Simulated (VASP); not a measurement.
Level of theory: LDA (Ceperley-Alder, Perdew-Zunger), VASP's LDA PAW potentials (set 64) (plane waves; VASP).

VASP input:

### KPOINTS
```
Automatic mesh
0
G
  8 8 8
0 0 0
```

POSCAR:
```
TaS2
1
    1.6688150000     0.9634910000     6.3284130000
   -1.6688150000     0.9634910000     6.3284130000
    0.0000000000    -1.9269820000     6.3284130000
Ta S
1 2
Direct
  0.8332500000   0.8332500000   0.8332500000
  0.4181970000   0.4181970000   0.4181970000
  0.5815570000   0.5815570000   0.5815570000
```

INCAR:
```
SYSTEM = TaS2
PREC = Accurate
ENCUT = 300
EDIFF = 1E-6
NELM = 100
ALGO = Normal
LREAL = .FALSE.
LASPH = .TRUE.
ISMEAR = -1
SIGMA = 0.05
LMAXMIX = 6
LWAVE = .FALSE.
LCHARG = .FALSE.
ISIF = 2
```

POTCAR, in this order: Ta_pv S (LDA.64 set). Program: vasp_std.

Output of the run:

OUTCAR:
```
 ion  position               nearest neighbor table
   1  0.833  0.833  0.833-   3 2.47   3 2.47   3 2.47   2 2.47   2 2.47   2 2.47
   2  0.418  0.418  0.418-   1 2.47   1 2.47   1 2.47
   3  0.582  0.582  0.582-   1 2.47   1 2.47   1 2.47
  LATTYP: Found a trigonal (rhomboedric) cell.
 ALAT       =     6.6152905839
 COS(alpha) =     0.8727233694
 Subroutine PRICEL returns:
 Original cell was already a primitive cell.
 Subroutine GETGRP returns: Found  6 space group operations
The static configuration has the point symmetry C_3v.
The dynamic configuration has the point symmetry C_3v.
 Subroutine INISYM returns: Found  6 space group operations
 Subroutine IBZKPT returns following result:
 Found     65 irreducible k-points:

 Following reciprocal coordinates:
            Coordinates               Weight
  0.000000  0.000000  0.000000      1.000000
  0.125000 -0.000000  0.000000      6.000000
  0.250000 -0.000000  0.000000      6.000000
  0.375000 -0.000000  0.000000      6.000000
  0.500000 -0.000000  0.000000      3.000000
  0.125000  0.125000  0.000000      6.000000
  0.250000  0.125000  0.000000     12.000000
...
```

OSZICAR:
```
       N       E                     dE             d eps       ncg     rms          rms(c)
DAV:   1     0.106425902593E+03    0.10643E+03   -0.92062E+03  2006   0.912E+02
DAV:   2    -0.223471693817E+02   -0.12877E+03   -0.12730E+03  2454   0.255E+02
DAV:   3    -0.270114744180E+02   -0.46643E+01   -0.46356E+01  2615   0.506E+01
DAV:   4    -0.270673915288E+02   -0.55917E-01   -0.55857E-01  2556   0.579E+00
DAV:   5    -0.270686538565E+02   -0.12623E-02   -0.12619E-02  2707   0.782E-01    0.200E+01
DAV:   6    -0.256424834191E+02    0.14262E+01   -0.73547E+00  2399   0.172E+01    0.105E+01
DAV:   7    -0.255100276219E+02    0.13246E+00   -0.88549E-01  2394   0.550E+00    0.421E+00
DAV:   8    -0.254858201124E+02    0.24208E-01   -0.14812E-01  2556   0.268E+00    0.761E-01
DAV:   9    -0.254834089391E+02    0.24112E-02   -0.66088E-03  2514   0.629E-01    0.303E-01
DAV:  10    -0.254831074849E+02    0.30145E-03   -0.28169E-03  2552   0.360E-01    0.671E-02
DAV:  11    -0.254831106099E+02   -0.31249E-05   -0.20358E-04  2265   0.965E-02    0.362E-02
DAV:  12    -0.254831145995E+02   -0.39897E-05   -0.41064E-05  2665   0.529E-02    0.129E-02
DAV:  13    -0.254831116360E+02    0.29635E-05   -0.15877E-05  2391   0.287E-02    0.208E-03
DAV:  14    -0.254831117139E+02   -0.77835E-07   -0.64728E-07  1395   0.628E-03
   1 F= -.25483112E+02 E0= -.25470722E+02  d E =-.247799E-01
```

### OUTCAR
```
------------------------ aborting loop because EDIFF is reached ----------------------------------------
  FORCE on cell =-STRESS in cart. coord.  units (eV):
  Direction    XX          YY          ZZ          XY          YZ          ZX
  --------------------------------------------------------------------------------------
  Total       -2.3103714     -2.3103724     -1.6376400      0.0000000      0.0000000      0.0000000
  in kB      -60.6304035    -60.6304299    -42.9761084      0.0000000      0.0000000      0.0000000
  external PRESSURE =     -54.7456473 kB  Pullay stress =       0.0000000 kB
  volume of cell :       61.05
      direct lattice vectors                 reciprocal lattice vectors
     1.668815000  0.963491000  6.328413000     0.299613798  0.172982069  0.052672500
    -1.668815000  0.963491000  6.328413000    -0.299613798  0.172982069  0.052672500
     0.000000000 -1.926982000  6.328413000     0.000000000 -0.345964138  0.052672500
  FREE ENERGIE OF THE ION-ELECTRON SYSTEM (eV)
  ---------------------------------------------------
  free  energy   TOTEN  =       -25.4831117139 eV

  energy  without entropy=      -25.4583318562  energy(sigma->0) =      -25.47072179
```
(Selected blocks of OUTCAR.)

At this cut-off the stress carries a Pulay error, which pulls relaxed volumes low.

The structure comes from a computed database's TaS2 entry (R3m); how it stands against other phases isn't given here. The cell was not relaxed at this level. The electron count is odd and the run is not spin-polarised, which forces a metal.
